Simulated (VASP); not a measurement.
Level of theory: TPSS meta-GGA, VASP's PBE PAW potentials (set 64) (plane waves; VASP).

VASP input:

### KPOINTS
```
Regular mesh
0
G
7 7 7
```

**POSCAR**
```
HfO2
1
    0.0000000000     2.5104630631     2.5104630631
    2.5104630631     0.0000000000     2.5104630631
    2.5104630631     2.5104630631     0.0000000000
Hf O
1 2
Direct
  0.0000000000   0.0000000000   0.0000000000
  0.2500000000   0.2500000000   0.2500000000
  0.7500000000   0.7500000000   0.7500000000
```

### INCAR
```
SYSTEM = HfO2
PREC = Accurate; ENCUT = 520; LREAL = .FALSE.
LASPH = .TRUE.
EDIFF = 1E-6; NELM = 100; ALGO = Normal
LMAXMIX = 6; LMIXTAU = .TRUE.
ISMEAR = 0; SIGMA = 0.05
METAGGA = TPSS
IBRION = 2; NSW = 60; ISIF = 3
EDIFFG = -0.02
LWAVE = .FALSE.; LCHARG = .FALSE.
```

POTCAR, in this order: Hf_pv O (PBE.64 set). Program: vasp_std.

Output

### OUTCAR
```
 ion  position               nearest neighbor table
   1  0.000  0.000  0.000-   2 2.17   3 2.17   3 2.17   3 2.17   3 2.17   2 2.17   2 2.17   2 2.17
  LATTYP: Found a face centered cubic cell.
 ALAT       =     5.0209261262
 Subroutine PRICEL returns:
 Original cell was already a primitive cell.
 Subroutine GETGRP returns: Found 48 space group operations
The static configuration has the point symmetry O_h .
The dynamic configuration has the point symmetry O_h .
 Subroutine INISYM returns: Found 48 space group operations
 Subroutine IBZKPT returns following result:
 Found     20 irreducible k-points:

 Following reciprocal coordinates:
            Coordinates               Weight
  0.000000  0.000000  0.000000      1.000000
  0.142857  0.000000  0.000000      8.000000
  0.285714  0.000000  0.000000      8.000000
  0.428571  0.000000  0.000000      8.000000
  0.142857  0.142857  0.000000      6.000000
  0.285714  0.142857  0.000000     24.000000
  0.428571  0.142857  0.000000     24.000000
 -0.428571  0.142857  0.000000     24.000000
 -0.285714  0.142857  0.000000     24.000000
 -0.142857  0.142857  0.000000     12.000000
  0.285714  0.285714  0.000000      6.000000
  0.428571  0.285714  0.000000     24.000000
 -0.428571  0.285714  0.000000     24.000000
 -0.285714  0.285714  0.000000     12.000000
  0.428571  0.428571  0.000000      6.000000
 -0.428571  0.428571  0.000000     12.000000
  0.428571  0.285714  0.142857     24.000000
 -0.428571  0.285714  0.142857     48.000000
 -0.428571  0.428571  0.142857     24.000000
 -0.285714  0.428571  0.142857     24.000000
   k-points           NKPTS =     20   k-points in BZ     NKDIM =     20   number of bands    NBANDS=     15
   number of dos      NEDOS =    301   number of ions     NIONS =      3
   total plane-waves  NPLWV =  21952
   dimension x,y,z NGX =    28 NGY =   28 NGZ =   28
   dimension x,y,z NGXF=    56 NGYF=   56 NGZF=   56
   ions per type =               1   2
   PREC   = accura    normal or accurate (medium, high low for compatibility)
   ISTART =      0    job   : 0-new  1-cont  2-samecut
   ICHARG =      2    charge: 1-file 2-atom 10-const
   ISPIN  =      1    spin polarized calculation?
   LNONCOLLINEAR =      F non collinear calculations
   LSORBIT =      F    spin-orbit coupling
   INIWAV =      1    electr: 0-lowe 1-rand  2-diag
   ENCUT  =  520.0 eV  38.22 Ry    6.18 a.u.   6.60  6.60  6.60*2*pi/ulx,y,z
   NELM   =    100;   NELMIN=  2; NELMDL= -5     # of ELM steps
   EDIFF  = 0.1E-05   stopping-criterion for ELM
   LREAL  =      F    real-space projection
   NLSPLINE    = F    spline interpolate recip. space projectors
   LMAXMIX     =    6 max onsite mixed and CHGCAR
   VOSKOWN=      0    Vosko Wilk Nusair interpolation
   EDIFFG = -.2E-01   stopping-criterion for IOM
   NSW    =     60    number of steps for IOM
   NBLOCK =      1;   KBLOCK =     60    inner block; outer block
   IBRION =      2    ionic relax: 0-MD 1-quasi-New 2-CG
   NFREE  =      1    steps in history (QN), initial steepest desc. (CG)
   ISIF   =      3    stress and relaxation
   ISYM   =      2    0-nonsym 1-usesym 2-fastsym
   TEIN   =    0.0    initial temperature
   TEBEG  =    0.0;   TEEND  =   0.0 temperature during run
   SMASS  =  -3.00    Nose mass-parameter (am)
   PSTRESS=    0.0 pullay stress
   NELECT =      22.0000    total number of electrons
   EFERMI =   0.00;   METHOD = LEGACY
   ISMEAR =     0;   SIGMA  =   0.05  broadening in eV -4-tet -1-fermi 0-gaus
   IALGO  =     38    algorithm
   LDIAG  =      T    sub-space diagonalisation (order eigenvalues)
   IMIX   =      4    mixing-type and parameters
     AMIX     =   0.40;   BMIX     =  1.00
     AMIX_MAG =   1.60;   BMIX_MAG =  1.00
     AMIN     =   0.10
...
```

**OSZICAR**
```
       N       E                     dE             d eps       ncg     rms          rms(c)
DAV:   1     0.148547979900E+03    0.14855E+03   -0.13310E+04   600   0.153E+03
DAV:   2    -0.259353836992E+01   -0.15114E+03   -0.14839E+03   817   0.401E+02
DAV:   3    -0.787099794944E+01   -0.52775E+01   -0.52718E+01   775   0.719E+01
DAV:   4    -0.790740241339E+01   -0.36404E-01   -0.36400E-01   754   0.687E+00
DAV:   5    -0.790793744863E+01   -0.53504E-03   -0.53500E-03   803   0.651E-01    0.680E+01
DAV:   6    -0.388372752482E+02   -0.30929E+02   -0.11891E+02   614   0.138E+02    0.281E+01
DAV:   7    -0.365005440866E+02    0.23367E+01   -0.20362E+01   726   0.334E+01    0.290E+01
DAV:   8    -0.376656759236E+02   -0.11651E+01   -0.80738E+00   726   0.191E+01    0.215E+01
DAV:   9    -0.375857204533E+02    0.79955E-01   -0.26974E+01   663   0.330E+01    0.141E+01
DAV:  10    -0.366140140656E+02    0.97171E+00   -0.30899E+00   698   0.135E+01    0.372E+00
DAV:  11    -0.366483985263E+02   -0.34384E-01   -0.26949E-01   712   0.412E+00    0.701E-01
DAV:  12    -0.366682091737E+02   -0.19811E-01   -0.98671E-03   670   0.105E+00    0.207E-01
DAV:  13    -0.366664795161E+02    0.17297E-02   -0.61803E-03   670   0.576E-01    0.375E-01
DAV:  14    -0.366684127132E+02   -0.19332E-02   -0.40932E-03   635   0.506E-01    0.215E-01
DAV:  15    -0.366687565998E+02   -0.34389E-03   -0.28733E-04   614   0.168E-01    0.103E-01
DAV:  16    -0.366687605729E+02   -0.39732E-05   -0.10766E-05   824   0.354E-02    0.667E-02
DAV:  17    -0.366687598945E+02    0.67846E-06   -0.10564E-05   726   0.269E-02    0.154E-02
DAV:  18    -0.366687601258E+02   -0.23133E-06   -0.84978E-07   433   0.118E-02
   1 F= -.36668760E+02 E0= -.36668760E+02  d E =-.366688E+02
       N       E                     dE             d eps       ncg     rms          rms(c)
DAV:   1    -0.369231272744E+02   -0.25437E+00   -0.87253E+00   656   0.283E+01    0.922E+00
DAV:   2    -0.366785453459E+02    0.24458E+00   -0.13259E+00   621   0.878E+00    0.287E+00
DAV:   3    -0.366530444327E+02    0.25501E-01   -0.73438E-02   706   0.268E+00    0.186E+00
DAV:   4    -0.366439045451E+02    0.91399E-02   -0.41789E-02   754   0.197E+00    0.125E+00
DAV:   5    -0.366173708859E+02    0.26534E-01   -0.38646E-03   628   0.846E-01    0.165E+00
DAV:   6    -0.366435709279E+02   -0.26200E-01   -0.37609E-03   628   0.879E-01    0.140E-01
DAV:   7    -0.366490793078E+02   -0.55084E-02   -0.19470E-03   691   0.461E-01    0.516E-02
DAV:   8    -0.366490844277E+02   -0.51199E-05   -0.86550E-05   796   0.788E-02    0.634E-02
DAV:   9    -0.366491822425E+02   -0.97815E-04   -0.17064E-05   663   0.448E-02    0.630E-02
DAV:  10    -0.366492371233E+02   -0.54881E-04   -0.12427E-05   600   0.473E-02    0.411E-02
DAV:  11    -0.366492359995E+02    0.11238E-05   -0.28723E-07   363   0.583E-03    0.357E-02
DAV:  12    -0.366492380585E+02   -0.20590E-05   -0.11131E-06   461   0.851E-03    0.157E-02
DAV:  13    -0.366492390225E+02   -0.96395E-06   -0.66558E-07   363   0.750E-03
   2 F= -.36649239E+02 E0= -.36649239E+02  d E =0.195211E-01
       N       E                     dE             d eps       ncg     rms          rms(c)
DAV:   1    -0.367921848659E+02   -0.14295E+00   -0.33892E+00   663   0.178E+01    0.556E+00
DAV:   2    -0.366922331120E+02    0.99952E-01   -0.51470E-01   635   0.550E+00    0.171E+00
DAV:   3    -0.366833453238E+02    0.88878E-02   -0.25020E-02   706   0.166E+00    0.109E+00
DAV:   4    -0.366798855269E+02    0.34598E-02   -0.14454E-02   768   0.119E+00    0.804E-01
DAV:   5    -0.366761915153E+02    0.36940E-02   -0.46263E-04   635   0.267E-01    0.958E-01
DAV:   6    -0.366815779916E+02   -0.53865E-02   -0.97811E-04   600   0.448E-01    0.596E-02
DAV:   7    -0.366820326269E+02   -0.45464E-03   -0.96434E-05   747   0.107E-01    0.556E-02
DAV:   8    -0.366820269699E+02    0.56569E-05   -0.33909E-05   754   0.492E-02    0.843E-02
DAV:   9    -0.366820575941E+02   -0.30624E-04   -0.46806E-05   677   0.565E-02    0.209E-02
DAV:  10    -0.366820638210E+02   -0.62269E-05   -0.26884E-06   649   0.163E-02    0.921E-03
DAV:  11    -0.366820633686E+02    0.45236E-06   -0.95496E-08   342   0.429E-03
   3 F= -.36682063E+02 E0= -.36682063E+02  d E =-.133032E-01
```

File OUTCAR:
```
------------------------ aborting loop because EDIFF is reached ----------------------------------------
  FORCE on cell =-STRESS in cart. coord.  units (eV):
  Direction    XX          YY          ZZ          XY          YZ          ZX
  --------------------------------------------------------------------------------------
  Total       -0.0094236     -0.0094236     -0.0094236      0.0000000     -0.0000000      0.0000000
  in kB       -0.4666154     -0.4666154     -0.4666154      0.0000000     -0.0000000      0.0000000
  external PRESSURE =      -0.4666154 kB  Pullay stress =       0.0000000 kB
  volume of cell :       32.36
      direct lattice vectors                 reciprocal lattice vectors
     0.000000000  2.529180637  2.529180637    -0.197692483  0.197692483  0.197692483
     2.529180637  0.000000000  2.529180637     0.197692483 -0.197692483  0.197692483
     2.529180637  2.529180637  0.000000000     0.197692483  0.197692483 -0.197692483
 POSITION                                       TOTAL-FORCE (eV/Angst)
 -----------------------------------------------------------------------------------
      0.00000      0.00000      0.00000         0.000000      0.000000     -0.000000
      1.26459      1.26459      1.26459         0.000000      0.000000      0.000000
      3.79377      3.79377      3.79377        -0.000000     -0.000000     -0.000000
 -----------------------------------------------------------------------------------
    total drift:                                0.000000      0.000000      0.000000
  FREE ENERGIE OF THE ION-ELECTRON SYSTEM (eV)
  ---------------------------------------------------
  free  energy   TOTEN  =       -36.6820633686 eV

  energy  without entropy=      -36.6820633686  energy(sigma->0) =      -36.68206337

 reached required accuracy - stopping structural energy minimisation
```
(Selected blocks of OUTCAR.)

### CONTCAR
```
HfO2
   1.00000000000000
     0.0000000000000000    2.5291806370793175    2.5291806370793175
     2.5291806370793175    0.0000000000000000    2.5291806370793175
     2.5291806370793175    2.5291806370793175    0.0000000000000000
  Hf              O
     1     2
Direct
     0.0000000000000000    0.0000000000000000    0.0000000000000000
     0.2500000000000000    0.2500000000000000    0.2500000000000000
     0.7500000000000000    0.7500000000000000    0.7500000000000000
```

### OUTCAR
```
 val. band max:        4.1170660657   @ k =  -0.4286   0.4286   0.0000

 cond. band min:       8.1944187984   @ k =   0.4286   0.4286   0.0000


 Fermi energy:         4.3796635437

 k-point     1 :       0.0000    0.0000    0.0000
  band No.  band energies     occupation
      1     -25.6225      2.00000
      2     -25.6225      2.00000
      3     -25.6225      2.00000
      4     -15.1030      2.00000
      5     -12.0652      2.00000
      6      -1.2319      2.00000
      7      -1.2319      2.00000
      8      -1.2319      2.00000
      9       3.5769      2.00000
     10       3.5769      2.00000
     11       3.5769      2.00000
     12       8.2026      0.00000
     13       8.2026      0.00000
     14      10.0519      0.00000
     15      14.9509      0.00000

 k-point     2 :       0.1429    0.0000    0.0000
  band No.  band energies     occupation
      1     -25.7163      2.00000
      2     -25.6324      2.00000
      3     -25.6324      2.00000
      4     -14.8293      2.00000
      5     -12.2788      2.00000
      6      -1.0346      2.00000
      7      -1.0346      2.00000
      8      -0.6960      2.00000
      9       2.9870      2.00000
     10       3.2142      2.00000
     11       3.2142      2.00000
     12       8.5683      0.00000
     13       8.5683      0.00000
     14      10.8220      0.00000
     15      14.0644      0.00000

 k-point     3 :       0.2857    0.0000    0.0000
  band No.  band energies     occupation
      1     -25.9161      2.00000
      2     -25.6545      2.00000
      3     -25.6545      2.00000
      4     -14.2415      2.00000
      5     -12.6531      2.00000
      6      -0.5807      2.00000
      7      -0.5807      2.00000
      8       0.4499      2.00000
      9       1.9383      2.00000
     10       2.6311      2.00000
     11       2.6311      2.00000
     12       9.0023      0.00000
     13       9.0023      0.00000
     14      11.2700      0.00000
     15      13.8185      0.00000
...
```

Energy and stress use the plane-wave basis of the starting cell. The band edges are the extremes on the 7 × 7 × 7 mesh, which misses the zone-boundary point X that both lie near, so the gap between them can be too wide and their k-points don't show whether it is direct. Unless said otherwise, spin-orbit coupling is left out, though it shifts the bands of the heavy elements here.

The compound is HfO2 in the fluorite structure, the high-temperature cubic form, which is unstable at 0 K; the monoclinic form is the stable one. This run relaxes it. Symmetry was kept, so distortions that lower it aren't found.
